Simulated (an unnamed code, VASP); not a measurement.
## W2CCl2 (W2CCl2 MXene monolayer): VASP beside the unnamed code

One calculation is typed for both programs; each brings its own data sets. How far apart do they land? The cell is taken from a series of runs on this material, whose earlier steps may have relaxed, scaled, displaced or heated it; both programs get it as it stands.

Method: plane waves, with VASP 6.6.1 beside it; PBE with D3(BJ), in the unnamed code.

### Step 1. Starting point

The cell holds 5 atoms: 2 Cl, 2 W and 1 C. Its edges and angles: a = 3.355 Å, b = 3.355 Å, c = 23.452 Å, α = 90.0°, β = 90.0°, γ = 120.0°. Vacuum lies along c.

Coordinates:

```cif
data_structure
_symmetry_space_group_name_H-M 'P 1'
_symmetry_Int_Tables_number 1
_cell_length_a 3.3550
_cell_length_b 3.3550
_cell_length_c 23.4515
_cell_angle_alpha 90.000
_cell_angle_beta 90.000
_cell_angle_gamma 120.000
_cell_volume 228.60
loop_
_atom_site_label
_atom_site_type_symbol
_atom_site_fract_x
_atom_site_fract_y
_atom_site_fract_z
_atom_site_occupancy
Cl1 Cl 0.33333 0.66667 0.38377 1
Cl2 Cl 0.66667 0.33333 0.61623 1
W3 W 0.66667 0.33333 0.46078 1
W4 W 0.33333 0.66667 0.53922 1
C5 C 0.00000 0.00000 0.50000 1
```

### Step 2. VASP: single point, PBE with D3(BJ)

With cell and atoms fixed, the geometry can't cause a difference; cores, projectors, grids and the points listed under the comparison can.

Lines of VASP's logs that name or quote its potential files are left out.

File INCAR:

```
SYSTEM = W2CCl2
PREC = Accurate
ENCUT = 520
EDIFF = 1E-06
NELM = 120
ISMEAR = -1
SIGMA = 0.02585
LREAL = .FALSE.
ALGO = Normal
GGA = PE
IVDW = 12
NBANDS = 21
LASPH = .TRUE.
LORBIT = 11
LWAVE = .FALSE.
LCHARG = .FALSE.
ISIF = 2
LDIPOL = .TRUE.
IDIPOL = 3
DIPOL = 0.5 0.5 0.5
LVHAR = .TRUE.
GGA_COMPAT = .FALSE.
NELMDL = -8
KPAR = 2
```

File POSCAR:

```
W2CCl2
1.0
    3.3549555620      0.0000000000      0.0000000000
   -1.6774777810      2.9054767452      0.0000000000
    0.0000000000      0.0000000000     23.4515117465
Cl W C
2 2 1
Direct
    0.3333333333      0.6666666667      0.3837705687
    0.6666666667      0.3333333333      0.6162294313
    0.6666666667      0.3333333333      0.4607789195
    0.3333333333      0.6666666667      0.5392210805
    0.0000000000      0.0000000000      0.5000000000
```

File KPOINTS:

```
Automatic mesh
0
Gamma
18 18 1
0 0 0
```

PAW data sets: Cl, W and C (PBE family, release 64).

Launch:

```
$ mpirun -np 2 vasp_std
```

Numbers of over 12 decimals in the logs are rounded to 6 here.

The log of the run:

```text
[banner, memory and clock lines left out]
running    2 mpi-ranks, on    1 nodes
 distrk:  each k-point on    1 cores,    2 groups
 distr:  one band on    1 cores,    1 groups

 POSCAR found type information on POSCAR ClW C
 POSCAR found :  3 types and       5 ions
 LDA part: xc-table for (Slater+PW92), standard interpolation
 POSCAR, INCAR and KPOINTS ok, starting setup
 FFT: planning ... GRIDC
 FFT: planning ... GRID_SOFT
 FFT: planning ... GRID
 WAVECAR not read
 entering main loop
       N       E                     dE             d eps       ncg     rms          rms(c)
DAV:   1     0.237498302599E+03    0.23750E+03   -0.11434E+04  1562   0.112E+03
DAV:   2    -0.129135052330E+02   -0.25041E+03   -0.24114E+03  2346   0.246E+02
DAV:   3    -0.437501228240E+02   -0.30837E+02   -0.30277E+02  1943   0.949E+01
DAV:   4    -0.448610447547E+02   -0.11109E+01   -0.10992E+01  2415   0.198E+01
DAV:   5    -0.448812993248E+02   -0.20255E-01   -0.20219E-01  2161   0.250E+00
DAV:   6    -0.448821271312E+02   -0.82781E-03   -0.82759E-03  2402   0.451E-01
DAV:   7    -0.448821568611E+02   -0.29730E-04   -0.29725E-04  2190   0.699E-02
DAV:   8    -0.448821585853E+02   -0.17242E-05   -0.17240E-05  2231   0.150E-02    0.392E+01
DAV:   9    -0.399158608924E+02    0.49663E+01   -0.24098E+01  2129   0.240E+01    0.156E+01
DAV:  10    -0.398406370877E+02    0.75224E-01   -0.19366E+00  2019   0.844E+00    0.611E+00
DAV:  11    -0.398166856589E+02    0.23951E-01   -0.22978E-01  2051   0.258E+00    0.704E-01
DAV:  12    -0.398086424990E+02    0.80432E-02   -0.49771E-02  2075   0.119E+00    0.458E-01
DAV:  13    -0.398078972362E+02    0.74526E-03   -0.63017E-03  1944   0.483E-01    0.122E-01
DAV:  14    -0.398077847763E+02    0.11246E-03   -0.63511E-04  2127   0.146E-01    0.472E-02
DAV:  15    -0.398077839474E+02    0.82892E-06   -0.96969E-05  2203   0.535E-02    0.205E-02
DAV:  16    -0.398078314809E+02   -0.47534E-04   -0.57048E-05  2063   0.370E-02    0.104E-02
DAV:  17    -0.398079199806E+02   -0.88500E-04   -0.10208E-05  2033   0.149E-02    0.764E-03
DAV:  18    -0.398080837140E+02   -0.16373E-03   -0.28608E-05  1933   0.199E-02    0.341E-03
DAV:  19    -0.398081226560E+02   -0.38942E-04   -0.33257E-06  1993   0.808E-03    0.240E-03
DAV:  20    -0.398081465269E+02   -0.23871E-04   -0.52655E-07  1486   0.396E-03    0.146E-03
DAV:  21    -0.398081644928E+02   -0.17966E-04   -0.51901E-07  1483   0.297E-03    0.763E-04
DAV:  22    -0.398081719513E+02   -0.74585E-05   -0.21232E-07  1421   0.206E-03    0.143E-03
DAV:  23    -0.398081732831E+02   -0.13318E-05   -0.39804E-08  1172   0.946E-04    0.323E-04
DAV:  24    -0.398081740116E+02   -0.72849E-06   -0.38988E-08  1175   0.602E-04
   1 F= -.41299127E+02 E0= -.41296869E+02  d E =-.451611E-02
```

Parts of OUTCAR (step 2):

```text
ion  position               nearest neighbor table
   1  0.333  0.667  0.384-   3 2.65   3 2.65   3 2.65
   2  0.667  0.333  0.616-   4 2.65   4 2.65   4 2.65
   3  0.667  0.333  0.461-   5 2.14   5 2.14   5 2.14   1 2.65   1 2.65   1 2.65   4 2.67   4 2.67
                             4 2.67
   4  0.333  0.667  0.539-   5 2.14   5 2.14   5 2.14   2 2.65   2 2.65   2 2.65   3 2.67   3 2.67
                             3 2.67
   5  0.000  0.000  0.500-   3 2.14   4 2.14   4 2.14   3 2.14   3 2.14   4 2.14

  LATTYP: Found a hexagonal cell.
 ALAT       =     3.3549555620
 C/A-ratio  =     6.9901109905

 Subroutine GETGRP returns: Found 12 space group operations
 (whereof 12 operations were pure point group operations)

The static configuration has the point symmetry D_3d.

 Found     37 irreducible k-points:

   k-points           NKPTS =     37   k-points in BZ     NKDIM =     37   number of bands    NBANDS=     21

   dimension x,y,z NGX =    28 NGY =   28 NGZ =  180
   dimension x,y,z NGXF=    56 NGYF=   56 NGZF=  360

   ENCUT  =  520.0 eV  38.22 Ry    6.18 a.u.   6.24  6.24 43.60*2*pi/ulx,y,z

   NELECT =      30.0000    total number of electrons

 k-points in reciprocal lattice and weights: Automatic mesh
   0.00000000  0.00000000  0.00000000       0.003
   0.05555556 -0.00000000  0.00000000       0.019
   0.11111111 -0.00000000  0.00000000       0.019
   0.16666667 -0.00000000  0.00000000       0.019
   0.22222222  0.00000000  0.00000000       0.019
   0.27777778 -0.00000000  0.00000000       0.019
   0.33333333  0.00000000  0.00000000       0.019
   0.38888889 -0.00000000  0.00000000       0.019
   0.44444444  0.00000000  0.00000000       0.019
[...]
0.33333333  0.27777778  0.00000000       0.037
   0.33333333  0.33333333  0.00000000       0.006

 dipolmoment           0.000000      0.000000     -0.000000 electrons x Angstroem

 average (electrostatic) potential at core
       1 -97.8159       2 -97.8159       3 -46.8571       4 -46.8571       5 -56.0740

 E-fermi :  -0.1235

 k-point     1 :       0.0000    0.0000    0.0000
  band No.  band energies     occupation
    ...
     11      -3.7841      2.00000
     12      -3.7841      2.00000
     13      -3.5125      2.00000
     14      -3.5125      2.00000
     15      -0.2591      1.98952
     16       0.3373      0.00000
     17       0.5442      0.00000
     18       0.5442      0.00000
     19       1.4186      0.00000
     20       1.4186      0.00000
    ...

 k-point     2 :       0.0556   -0.0000    0.0000
  band No.  band energies     occupation
    ...
     11      -4.0696      2.00000
     12      -3.9519      2.00000
     13      -3.4300      2.00000
     14      -3.3401      2.00000
     15      -0.2799      1.99530
     16       0.2352      0.00000
     17       0.5477      0.00000
     18       0.7540      0.00000
     19       1.4029      0.00000
     20       1.4661      0.00000
    ...

 k-point     3 :       0.1111   -0.0000    0.0000
  band No.  band energies     occupation
    ...
     11      -4.5772      2.00000
     12      -4.1787      2.00000
     13      -3.4406      2.00000
     14      -3.0754      2.00000
     15      -0.3821      1.99991
     16       0.0575      0.00182
     17       0.5585      0.00000
     18       1.2053      0.00000
     19       1.4829      0.00000
     20       1.5969      0.00000
    ...

 Edisp (eV)   -1.49095

  Total      -0.23169    -0.23169    -0.71725     0.00000     0.00000     0.00000
  in kB      -1.62384    -1.62384    -5.02695     0.00000     0.00000     0.00000
  external pressure =       -2.76 kB  Pullay stress =        0.00 kB

  energy-cutoff  :      520.00
  volume of cell :      228.60
      direct lattice vectors                 reciprocal lattice vectors
     3.354955562  0.000000000  0.000000000     0.298066541  0.172088798  0.000000000
    -1.677477781  2.905476745  0.000000000     0.000000000  0.344177596  0.000000000
     0.000000000  0.000000000 23.451511746     0.000000000  0.000000000  0.042641174

 POSITION                                       TOTAL-FORCE (eV/Angst)
 -----------------------------------------------------------------------------------
     -0.00000      1.93698      9.00000        -0.000000      0.000000      0.056545
      1.67748      0.96849     14.45151         0.000000     -0.000000     -0.056545
      1.67748      0.96849     10.80596        -0.000000      0.000000      0.195425
     -0.00000      1.93698     12.64555        -0.000000      0.000000     -0.195425
      0.00000      0.00000     11.72576        -0.000000      0.000000      0.000000
 -----------------------------------------------------------------------------------
    total drift:                                0.000000     -0.000000     -0.000000

  FREE ENERGIE OF THE ION-ELECTRON SYSTEM (eV)
  ---------------------------------------------------
  free  energy   TOTEN  =       -41.2991269140 eV

  energy  without entropy=      -41.2946108000  energy(sigma->0) =      -41.29686886

 vacuum level on the upper side and lower side of the slab         3.847         3.847

 total charge
# of ion       s       p       d       tot
------------------------------------------
    1        1.606   3.506   0.000   5.112
    2        1.606   3.506   0.000   5.112
    3        0.553   0.618   4.366   5.538
    4        0.553   0.618   4.366   5.538
    5        0.853   1.602   0.000   2.455
--------------------------------------------------
tot          5.172   9.850   8.732  23.754

[... 3 further parts left out ...]
```

### Step 3. The unnamed code: single point, PBE with D3(BJ)

The unnamed code runs on its PAW soft_1 files.

The same cell, functional, mesh and smearing now go to the unnamed code, which takes its cutoff from its data sets.

File input.yaml:

```yaml
crystal:
  lattice:
    - [3.354955562, 0.0, 0.0]
    - [-1.677477781, 2.9054767452, 0.0]
    - [0.0, 0.0, 23.4515117465]
  atoms:
    - { symbol: Cl, position: [0.3333333333, 0.6666666667, 0.3837705687] }
    - { symbol: W, position: [0.6666666667, 0.3333333333, 0.4607789195] }
    - { symbol: C, position: [0.0, 0.0, 0.5] }
    - { symbol: W, position: [0.3333333333, 0.6666666667, 0.5392210805] }
    - { symbol: Cl, position: [0.6666666667, 0.3333333333, 0.6162294313] }
kpoints:
  mp_grid: { grid: [18, 18, 1] }
  band_path:
    path: [[0, 0, 0], [0.5, 0, 0], [0.33333333, 0.33333333, 0], [0, 0, 0]]
    npoints: 16
hamiltonian:
  xc: pbe
  dispersion: d3bj
  pseudopotentials: { kind: paw, paw: { folder: soft_1 } }
scf:
  occupations: { method: fermi_dirac, width: 0.02585 }
  convergence: { dr2_threshold: 1.0e-10 }
efield:
  axis: 3
  dipole_correction: true
  ramp_position: 0.97
  ramp_width: 0.06
  amplitude: 0
output:
  dos: { projected: true, e_range: [-6, 5] }
  write_potential: true
  write_density: true
  volumetric_format: npy
  elf: true
```

Launch:

```
$ dft run input.yaml --threads 2 --pin off --max-ram 3072MiB --backend cpu --events-out ev --progress --plain --runs-dir out
```

The log of the run:

```text
Engine: dft, aarch64-unknown-linux-gnu
Pseudopotentials: kind: paw
Pseudopotential: Cl, paw, valence charge 7, recommended cutoff 420 eV (normal), soft_1/Cl.paw
Pseudopotential: W, paw, valence charge 14, recommended cutoff 420 eV (normal), soft_1/W.paw
Pseudopotential: C, paw, valence charge 4, recommended cutoff 420 eV (normal), soft_1/C.paw
Functional definition: PBE
  parameter kappa = 0.804
  parameter beta = 0.066725
  exchange = pbe_x(kappa = kappa, mu = beta*pi^2/3)
  correlation = pbe_c(beta = beta)
Crystal: 5 atoms, lattice volume = 228.599 Å³
Basis set: ecut = 420 eV, 4507 PW (Γ)
Bands: 28, of which v1, the nominal top of the filled ones, is band 23 counted from 1 (22 counted from 0)
Symmetry: 6 space group operations
k-points: 37 of 324 (time reversal used)
Non-local potential: Cl, projectors of the file, l = 0: 2, l = 1: 2, l = 2: 1
Non-local potential: W, projectors of the file, l = 0: 3, l = 1: 2, l = 2: 2, l = 3: 1
Non-local potential: C, projectors of the file, l = 0: 2, l = 1: 2, l = 2: 1
PAW form: soft (Blöchl's): semilocal exchange-correlation on the pseudo side does not see the compensation charge
PAW one-centre angular grid: Cl, 110 points (default); XC on 64 Gauss nodes
PAW one-centre angular grid: W, 590 points (default); XC on 64 Gauss nodes
PAW one-centre angular grid: C, 110 points (default); XC on 64 Gauss nodes
Initial density: superposition of atomic densities (neutral atoms: chi_scale 0, normalization atom)
Initial wavefunctions: pseudopotential atomic-orbital guess
Functional: x = pbe(κ = 0.804, μ = 0.219515), c = pbe(β = 0.066725)
SCF iter   1: F=—  HF=-23187.551273 eV  |F-HF|=—  |Δ(HF+E_count)|=         —  Δρ=5.32e-2  dr2=1.47e1  ethr=3.10e-3  p=0.000 e·Å  D=3.65e-14 V/Å  ΔV_dip=-0.00 eV  dr2_dipole=5.04e-7  V_vac-E_F(+/−)=6.01/6.01 eV  ⟨swp⟩=9.8  Hψ=5872  notcnv=0
efield: sawtooth ramp at fractional position 0.9700 (set: `efield.ramp_position`, or a place that a band, a saddle search or an elastic batch's reference lends), width 0.0600; the density the first Hamiltonian is built on has a dipole p = 0.000 e·Å; the dipole correction subtracts the counter field D = 3.65e-14 V/Å, which shifts the + side's vacuum level by -0.00 eV against the − side's; the planar-averaged density in the ramp window peaks in size at 1.1e-6 e/Å³
preconditioner: auto → LDOS  [metal: Δε(μ)=0.052 eV  Ē_g=9.033 eV  σ=0.026 eV  W_gap=0.40  n_scr=14 (ndim 8)  ℏωp=13.5 eV  f_vac=0.632  D(μ)=1.40/eV (n_scr^D=6)  β→1.0]
SCF iter   2: F=—  HF=-23185.532713 eV  |F-HF|=—  |Δ(HF+E_count)|=    2.02e0  Δρ=4.19e-2  dr2=5.94e0  ethr=3.10e-3  p=0.000 e·Å  D=4.97e-5 V/Å  ΔV_dip=-0.00 eV  dr2_dipole=2.99e-5  V_vac-E_F(+/−)=2.86/2.87 eV  ⟨swp⟩=4.1  Hψ=3005  notcnv=0  defer=13
SCF iter   3: F=—  HF=-23184.198461 eV  |F-HF|=—  |Δ(HF+E_count)|=    1.33e0  Δρ=5.90e-3  dr2=1.58e-1  ethr=3.10e-3  p=0.000 e·Å  D=3.15e-6 V/Å  ΔV_dip=-0.00 eV  dr2_dipole=7.49e-10  V_vac-E_F(+/−)=4.14/4.14 eV  ⟨swp⟩=3.3  Hψ=2580  notcnv=0  defer=6
SCF iter   4: F=—  HF=-23184.160441 eV  |F-HF|=—  |Δ(HF+E_count)|=   3.80e-2  Δρ=1.42e-3  dr2=4.60e-3  ethr=3.43e-4  p=-0.000 e·Å  D=-2.08e-5 V/Å  ΔV_dip=0.00 eV  dr2_dipole=3.56e-8  V_vac-E_F(+/−)=3.99/3.98 eV  ⟨swp⟩=3.8  Hψ=2683  notcnv=0  defer=7
SCF iter   5: F=—  HF=-23184.160056 eV  |F-HF|=—  |Δ(HF+E_count)|=   3.85e-4  Δρ=2.78e-4  dr2=1.95e-4  ethr=9.99e-6  p=0.000 e·Å  D=9.96e-6 V/Å  ΔV_dip=-0.00 eV  dr2_dipole=8.03e-8  V_vac-E_F(+/−)=3.95/3.95 eV  ⟨swp⟩=2.4  Hψ=2095  notcnv=0  defer=7
SCF iter   6: F=—  HF=-23184.160069 eV  |F-HF|=—  |Δ(HF+E_count)|=   1.27e-5  Δρ=9.89e-5  dr2=1.74e-5  ethr=4.24e-7  p=-0.000 e·Å  D=-2.44e-6 V/Å  ΔV_dip=0.00 eV  dr2_dipole=8.60e-9  V_vac-E_F(+/−)=3.96/3.96 eV  ⟨swp⟩=3.4  Hψ=2214  notcnv=0  defer=7
SCF iter   7: F=—  HF=-23184.160088 eV  |F-HF|=—  |Δ(HF+E_count)|=   1.85e-5  Δρ=3.17e-5  dr2=9.66e-7  ethr=3.78e-8  p=0.000 e·Å  D=4.00e-7 V/Å  ΔV_dip=-0.00 eV  dr2_dipole=8.78e-10  V_vac-E_F(+/−)=3.96/3.96 eV  ⟨swp⟩=2.1  Hψ=1666  notcnv=0  defer=7
SCF iter   8: F=—  HF=-23184.159998 eV  |F-HF|=—  |Δ(HF+E_count)|=   8.99e-5  Δρ=6.46e-6  dr2=6.43e-8  ethr=2.10e-9  p=-0.000 e·Å  D=-3.40e-7 V/Å  ΔV_dip=0.00 eV  dr2_dipole=7.96e-10  V_vac-E_F(+/−)=3.96/3.96 eV  ⟨swp⟩=2.8  Hψ=2212  notcnv=0  defer=7
SCF iter   9: F=—  HF=-23184.159998 eV  |F-HF|=—  |Δ(HF+E_count)|=   2.96e-7  Δρ=1.39e-6  dr2=6.38e-9  ethr=1.40e-10  p=0.000 e·Å  D=2.80e-7 V/Å  ΔV_dip=-0.00 eV  dr2_dipole=6.22e-10  V_vac-E_F(+/−)=3.96/3.96 eV  ⟨swp⟩=2.0  Hψ=1542  notcnv=0  defer=7
SCF iter  10: F=—  HF=-23184.159998 eV  |F-HF|=—  |Δ(HF+E_count)|=   1.88e-8  Δρ=5.54e-7  dr2=2.89e-9  ethr=1.39e-11  p=-0.000 e·Å  D=-2.57e-7 V/Å  ΔV_dip=0.00 eV  dr2_dipole=4.07e-10  V_vac-E_F(+/−)=3.96/3.96 eV  ⟨swp⟩=2.6  Hψ=1778  notcnv=0  defer=7
SCF iter  11: F=—  HF=-23184.159998 eV  |F-HF|=—  |Δ(HF+E_count)|=   1.11e-9  Δρ=2.12e-7  dr2=2.64e-10  ethr=6.27e-12  p=-0.000 e·Å  D=-7.77e-8 V/Å  ΔV_dip=0.00 eV  dr2_dipole=3.19e-11  V_vac-E_F(+/−)=3.96/3.96 eV  ⟨swp⟩=1.1  Hψ=1035  notcnv=0  defer=7
SCF iter  12: F=-23184.159998 eV  HF=-23184.159998 eV  |F-HF|=7.28e-12  |Δ(HF+E_count)|=  4.00e-11  Δρ=5.25e-8  dr2=1.06e-11  ethr=1.00e-12  p=-0.000 e·Å  D=-2.87e-8 V/Å  ΔV_dip=0.00 eV  dr2_dipole=1.17e-12  V_vac-E_F(+/−)=3.96/3.96 eV  ⟨swp⟩=5.0  Hψ=3152  notcnv=0
SCF 1 converged in 12 iterations: F = -23184.159998 eV  dr2 = 1.06e-11
  greatest PAW one-centre occupation: 0.999 electrons in one spin orbital (limit 2), on the W atom at site 1 (counted from 0), in its partial waves of l = 0
NSCF: frozen V_eff on 49 k-points
efield: sawtooth ramp at fractional position 0.9700 (kept from the solve that this one continues, or follows in the run), width 0.0600; the density the first Hamiltonian is built on has a dipole p = -0.000 e·Å; the dipole correction subtracts the counter field D = -2.87e-8 V/Å, which shifts the + side's vacuum level by +0.00 eV against the − side's; the planar-averaged density in the ramp window peaks in size at 9.4e-7 e/Å³
WARN: The output density's exchange-correlation potential varies sharply where the density is thin. Do not read a vacuum level from v_tot or v_xc, or from such a field of the output density. On a cell that repeats whose density bears no net charge and no dipole along the vacuum's axis use v_es (v_loc + v_h of the components); under efield.dipole_correction with no amplitude use v_es + v_field, which holds any externa [...]
SCF converged after 12 iterations
Free energy (F): -23184.159998 eV
Harris-Foulkes:  -23184.159998 eV  (|F-HF|=7.28e-12)
Internal energy: -23184.155414 eV  (E = F + TS)
E sigma→0 (E₀):  -23184.157706 eV
Entropy (-TS):   -0.004584 eV (-0.917 meV/atom)
Fermi energy:    2.268877 eV
Dipole field:    D = 0.000001 V/Å  (p = 0.000002 e·Å, saw-weighted, corrected)
Work function:   Φ+ = 3.9611 eV   Φ− = 3.9612 eV
Levels:          The Fermi level and band energies are counted from a zero that moves with the ramp; work functions are not
--- Per-component energies (eV) ---
  E_band       = -884.571821
  E_kinetic    = 1241.682071
  E_local      = -44631.827864  (includes V_loc(G=0)·N_el)
  E_nonlocal   = 36.174173
  E_hartree    = 21780.709650
  E_xc         = -797.842322
  E_vxc        = -754.521893  (∫ρ·V_xc dr)
  E_paw        = -18573.738043  (= ΣΔE_a)
  E_vpaw       = -337.498184  (= ΣTr[D̂ρ^β])
  E_aug_tail   = 0.000517  (compensation charges beyond the density's cutoff)
  E_efield     = 0.000000  (sawtooth field / dipole correction)
  E_vefield    = 0.000000  (∫n·V_field dr)
  E_ewald      = 17762.177518
  E_disp       = -1.491114  (pairwise vdW)
  E_smearing   = -0.004584  (= −TS)
  E_closure    = 0.000000  (closes the sum)
  Σ components = -23184.159998   (vs F -23184.159998, Δ=0.00e0)
--- Band table (eV; the first three rows and the last of 37) ---
  k-point 0: bands = [... 19 lower, -1.4193, -1.1207, -1.1207, 2.1336, 2.6842, 2.9455, 2.9455, 3.8084, ... 1 higher]
  k-point 1: bands = [... 19 lower, -1.5804, -1.0445, -0.9548, 2.1123, 2.6087, 2.9491, 3.1300, 3.7918, ... 1 higher]
  k-point 2: bands = [... 19 lower, -1.8051, -1.0572, -0.6917, 2.0081, 2.4432, 2.9600, 3.5759, 3.8693, ... 1 higher]
  k-point 36: bands = [... 19 lower, -2.2432, 0.1665, 0.3029, 0.3029, 3.4803, 3.4803, 3.8389, 5.3212, ... 1 higher]
```

It took 23 s on 2 threads of Arm Neoverse V2, shared host; peak memory 0.56 GiB.

### Step 4. Differences

Known differences besides the potentials themselves: the data sets hold 46 valence electrons in the unnamed code (on its PAW soft_1 files) and 30 in VASP; the cutoff is 420 eV in the unnamed code and 520 eV in VASP. Total energies have different zeros and are not compared.

Compared:

```
                                   quantity  unnamed  VASP  difference
 work function, lower of the two faces (eV)    3.96  3.97       -0.01
work function, higher of the two faces (eV)    3.96  3.97       -0.01
```

Where the cell holds vacuum, a pressure given here is an average over it and none of the material.

### Step 5. Results

```json
{
  "difference in work function, lower of the two faces (single point, PBE with D3(BJ))": "-0.0094 eV"
}
```

**Reading.** The difference in work function, lower of the two faces is -0.0094 eV (single point, PBE with D3(BJ)). The data sets hold unlike numbers of valence electrons (46 in the unnamed code and 30 in VASP), so part of the differences may come from the potentials. Such differences can come from data sets, numerical settings and the points named under the comparisons, not from the functional's error against experiment.

[Lines on the potential files, build, host, timing and source positions are cut from VASP's logs without a mark.]

[Logs are printed without paths, hosts, clocks, repeated set-up lines and the standing remarks that a program may print on its own settings, such as how far it seeks lower states.]

[Hosts, paths, dates, database ids (printed as entryN), source tags and the programs' standing remarks are cut or masked in the printed files.]

[VASP runs that did not converge can be left out without a line of their own.]
